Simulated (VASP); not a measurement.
```
CELL_PARAMETERS angstrom
      0.00000     3.36179     3.36179
      3.31136     0.00000     3.36179
      3.31136     3.36179     0.00000
ATOMIC_POSITIONS crystal
  Sr 0.00000 0.00000 0.00000
  Te 0.50000 0.50000 0.50000
```

Computed with PBE GGA, VASP's PBE PAW potentials (set 64) (plane waves; VASP). Run with 480 eV cut-off, 6×6×6 Γ-centred mesh, Gaussian smearing of 0.050 eV, potentials Sr_sv Te.

### Question
Give the stress tensor in GPa (positive for a compressed cell).

### Answer

```
1.25  0.00  0.00
0.00  0.18  0.00
0.00  0.00  0.18
```
The pressure is its mean diagonal, 0.54 GPa.

The compound is SrTe in the rock salt structure. This cell was strained or had an atom moved on purpose.
